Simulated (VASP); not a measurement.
All values below come from PBE GGA, VASP's PBE PAW potentials (set 64) (plane waves; VASP 6.6.1).

Input for VASP

### POSCAR
```
Ir
1
    0.0000000000     1.9705140000     1.9705140000
    1.9705140000     0.0000000000     1.9705140000
    1.9705140000     1.9705140000     0.0000000000
Ir
1
Direct
  0.0000000000   0.0000000000   0.0000000000
```

### INCAR
```
! general
SYSTEM   =  Ir
PREC     =  Accurate
ENCUT    =  300
LREAL    =  .False.
LASPH    =  .True.

! electronic loop
EDIFF    =  1E-6
NELM     =  100
ALGO     =  Normal
LMAXMIX  =  6

! smearing
ISMEAR   =  -1
SIGMA    =  0.05

! functional
GGA      =  PE

! ions
ISIF     =  2

! output
LWAVE    =  .False.
LCHARG   =  .False.
```

**KPOINTS**
```
Automatic mesh
0
Gamma
12 12 12
0 0 0
```

POTCAR, in this order: Ir (PBE.64 set). Program: vasp_std.

The resulting files:

**OSZICAR**
```
       N       E                     dE             d eps       ncg     rms          rms(c)
DAV:   1     0.175801352989E+02    0.17580E+02   -0.32686E+03  1448   0.624E+02
DAV:   2    -0.907566758293E+01   -0.26656E+02   -0.24418E+02  1176   0.150E+02
DAV:   3    -0.941789345910E+01   -0.34223E+00   -0.34170E+00  1680   0.212E+01
DAV:   4    -0.941932577752E+01   -0.14323E-02   -0.14323E-02  1440   0.986E-01
DAV:   5    -0.941933233814E+01   -0.65606E-05   -0.65604E-05  1800   0.473E-02    0.121E+01
DAV:   6    -0.890918235420E+01    0.51015E+00   -0.12145E+00  1328   0.147E+01    0.478E+00
DAV:   7    -0.883245736734E+01    0.76725E-01   -0.31036E-01  1448   0.696E+00    0.160E+00
DAV:   8    -0.882827165098E+01    0.41857E-02   -0.16527E-03  1224   0.600E-01    0.830E-01
DAV:   9    -0.882663641354E+01    0.16352E-02   -0.11323E-03  1464   0.536E-01    0.154E-02
DAV:  10    -0.882664251088E+01   -0.60973E-05   -0.38678E-06  1456   0.182E-02    0.821E-03
DAV:  11    -0.882664330936E+01   -0.79847E-06   -0.32230E-07   976   0.562E-03
   1 F= -.88266433E+01 E0= -.88238867E+01  d E =-.551328E-02
```

File OUTCAR:
```
------------------------ aborting loop because EDIFF is reached ----------------------------------------
  FORCE on cell =-STRESS in cart. coord.  units (eV):
  Direction    XX          YY          ZZ          XY          YZ          ZX
  --------------------------------------------------------------------------------------
  Total       -1.6459528     -1.6459528     -1.6459528     -0.0000000     -0.0000000      0.0000000
  in kB     -172.3294026   -172.3294026   -172.3294026     -0.0000000     -0.0000000      0.0000000
  external PRESSURE =    -172.3294026 kB  Pullay stress =       0.0000000 kB
  volume of cell :       15.30
      direct lattice vectors                 reciprocal lattice vectors
     0.000000000  1.970514000  1.970514000    -0.253740902  0.253740902  0.253740902
     1.970514000  0.000000000  1.970514000     0.253740902 -0.253740902  0.253740902
     1.970514000  1.970514000  0.000000000     0.253740902  0.253740902 -0.253740902
 POSITION                                       TOTAL-FORCE (eV/Angst)
 -----------------------------------------------------------------------------------
      0.00000      0.00000      0.00000        -0.000000      0.000000     -0.000000
 -----------------------------------------------------------------------------------
    total drift:                                0.000000      0.000000     -0.000000
  FREE ENERGIE OF THE ION-ELECTRON SYSTEM (eV)
  ---------------------------------------------------
  free  energy   TOTEN  =        -8.8266433094 eV

  energy  without entropy=       -8.8211300280  energy(sigma->0) =       -8.82388667
```
(Selected blocks of OUTCAR.)

The large negative pressure comes mainly from the stretched cell, which would contract if relaxed.

The structure is fcc Ir from a computed database's entry, with its cell scaled up on purpose; how it stands against other phases isn't given here. The cell was not relaxed at this level.
